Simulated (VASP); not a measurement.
Output of a VASP run:

File OSZICAR:
```
...
DAV:   6    -0.107654393376E+02   -0.21010E-05   -0.26121E-06   330   0.119E-02
   4 F= -.10765439E+02 E0= -.10764018E+02  d E =-.248679E-01
       N       E                     dE             d eps       ncg     rms          rms(c)
DAV:   1    -0.107662334844E+02   -0.79625E-03   -0.36469E-02   520   0.131E+00    0.358E-02
DAV:   2    -0.107662959574E+02   -0.62473E-04   -0.12715E-03   768   0.230E-01    0.198E-02
DAV:   3    -0.107663047223E+02   -0.87649E-05   -0.94093E-05   760   0.585E-02    0.111E-02
DAV:   4    -0.107663097515E+02   -0.50291E-05   -0.16191E-05   486   0.267E-02
   5 F= -.10766310E+02 E0= -.10765024E+02  d E =-.257383E-01
       N       E                     dE             d eps       ncg     rms          rms(c)
DAV:   1    -0.107702530772E+02   -0.39484E-02   -0.38843E-02   520   0.133E+00    0.404E-02
DAV:   2    -0.107702633643E+02   -0.10287E-04   -0.16341E-03   684   0.254E-01    0.200E-02
DAV:   3    -0.107702656174E+02   -0.22531E-05   -0.16751E-04   724   0.783E-02    0.115E-02
DAV:   4    -0.107702708761E+02   -0.52586E-05   -0.27501E-05   521   0.325E-02
   6 F= -.10770271E+02 E0= -.10768776E+02  d E =-.396112E-02
       N       E                     dE             d eps       ncg     rms          rms(c)
DAV:   1    -0.107730147283E+02   -0.27491E-02   -0.11566E-01   520   0.229E+00    0.697E-02
DAV:   2    -0.107730394448E+02   -0.24716E-04   -0.49073E-03   671   0.439E-01    0.345E-02
DAV:   3    -0.107730505573E+02   -0.11113E-04   -0.52133E-04   740   0.137E-01    0.197E-02
DAV:   4    -0.107730644972E+02   -0.13940E-04   -0.80161E-05   659   0.539E-02    0.977E-03
DAV:   5    -0.107730708563E+02   -0.63591E-05   -0.13467E-05   426   0.269E-02
   7 F= -.10773071E+02 E0= -.10771397E+02  d E =-.676110E-02
       N       E                     dE             d eps       ncg     rms          rms(c)
DAV:   1    -0.107730827620E+02   -0.18265E-04   -0.49586E-04   545   0.147E-01    0.470E-03
DAV:   2    -0.107730832660E+02   -0.50399E-06   -0.23487E-05   534   0.322E-02    0.236E-03
DAV:   3    -0.107730835059E+02   -0.23989E-06   -0.31210E-06   325   0.136E-02    0.131E-03
DAV:   4    -0.107730837943E+02   -0.28840E-06   -0.12281E-06   310   0.916E-03
   8 F= -.10773084E+02 E0= -.10771406E+02  d E =-.677404E-02
       N       E                     dE             d eps       ncg     rms          rms(c)
DAV:   1    -0.107741356363E+02   -0.10521E-02   -0.12095E-02   525   0.732E-01    0.208E-02
DAV:   2    -0.107741608336E+02   -0.25197E-04   -0.42791E-04   651   0.129E-01    0.119E-02
DAV:   3    -0.107741672143E+02   -0.63807E-05   -0.48090E-05   679   0.451E-02    0.740E-03
DAV:   4    -0.107741714166E+02   -0.42022E-05   -0.76837E-06   385   0.188E-02
   9 F= -.10774171E+02 E0= -.10772590E+02  d E =-.108762E-02
       N       E                     dE             d eps       ncg     rms          rms(c)
DAV:   1    -0.107759029299E+02   -0.17357E-02   -0.10916E-01   520   0.220E+00    0.615E-02
DAV:   2    -0.107761592843E+02   -0.25635E-03   -0.38372E-03   665   0.388E-01    0.355E-02
DAV:   3    -0.107762169318E+02   -0.57648E-04   -0.39022E-04   711   0.125E-01    0.214E-02
DAV:   4    -0.107762503892E+02   -0.33457E-04   -0.66407E-05   638   0.492E-02    0.639E-03
DAV:   5    -0.107762531050E+02   -0.27158E-05   -0.13921E-05   473   0.205E-02
  10 F= -.10776253E+02 E0= -.10775105E+02  d E =-.316931E-02
```

OUTCAR:
```
------------------------ aborting loop because EDIFF is reached ----------------------------------------
  FORCE on cell =-STRESS in cart. coord.  units (eV):
  Direction    XX          YY          ZZ          XY          YZ          ZX
  --------------------------------------------------------------------------------------
  Total        0.5522529     -1.2819825     -0.3211079      0.0000000      0.0000000      0.0000000
  in kB        2.0633818     -4.7898696     -1.1997552      0.0000000      0.0000000      0.0000000
  external PRESSURE =      -1.3087477 kB  Pullay stress =       0.0000000 kB
  volume of cell :      428.81
      direct lattice vectors                 reciprocal lattice vectors
     5.113460603  0.000000000  0.000000000     0.195562277  0.000000000  0.000000000
     0.000000000  3.210294666  0.000000000     0.000000000  0.311497885  0.000000000
     0.000000000  0.000000000 26.122164695     0.000000000  0.000000000  0.038281667
 POSITION                                       TOTAL-FORCE (eV/Angst)
 -----------------------------------------------------------------------------------
      1.27837      1.60515      9.26469        -0.000000     -0.000000      0.023602
      3.83510      0.00000      8.55141        -0.000000     -0.000000      0.007157
      1.27837      3.21029     12.06431        -0.000000     -0.000000      0.004091
      3.83510      1.60515     11.31399        -0.000000     -0.000000      0.017990
      1.27837      1.60515     14.80817         0.000000      0.000000     -0.017990
      3.83510      0.00000     14.05785         0.000000      0.000000     -0.004091
      1.27837      0.00000     17.57076        -0.000000     -0.000000     -0.007157
      3.83510      1.60515     16.85748        -0.000000     -0.000000     -0.023602
 -----------------------------------------------------------------------------------
    total drift:                               -0.000000      0.000000      0.000000
  FREE ENERGIE OF THE ION-ELECTRON SYSTEM (eV)
  ---------------------------------------------------
  free  energy   TOTEN  =       -10.7762531050 eV

  energy  without entropy=      -10.7728097956  energy(sigma->0) =      -10.77510534

 reached required accuracy - stopping structural energy minimisation
```
(Selected blocks of OUTCAR.)

File POSCAR:
```
Mg(100) slab
1
    5.1134606033     0.0000000000     0.0000000000
    0.0000000000     3.2102946657     0.0000000000
    0.0000000000     0.0000000000    26.1221646948
Mg
8
Direct
  0.2500000000   0.5000000000   0.3580930000
  0.7500000000   0.0000000000   0.3226160000
  0.2500000000   0.0000000000   0.4645230000
  0.7500000000   0.5000000000   0.4290460000
  0.2500000000   0.5000000000   0.5709540000
  0.7500000000   0.0000000000   0.5354770000
  0.2500000000   0.0000000000   0.6773840000
  0.7500000000   0.5000000000   0.6419070000
```

Task: Reconstruct the remaining input files.

Result: Several could match; the one computed here: the input of the run itself, PBE GGA, plane waves, VASP's PBE PAW potentials (set 64).

INCAR:
```
ALGO=Normal
DIPOL=0.5 0.5 0.5
EDIFF=1E-5
EDIFFG=-0.03
ENCUT=400
GGA=PE
IBRION=2
IDIPOL=3
ISIF=2
ISMEAR=1
LASPH=.TRUE.
LCHARG=.FALSE.
LDIPOL=.TRUE.
LREAL=.FALSE.
LWAVE=.TRUE.
NELM=100
NELMIN=4
NSW=50
PREC=Normal
SIGMA=0.1
SYSTEM=Mg(100) slab
```

KPOINTS:
```
Automatic
0
G
  6 9 1
```

POTCAR, in this order: Mg (PBE.64 set). Program: vasp_std.

The cell is a thin slab with vacuum, built from Mg (hcp): (100) face.
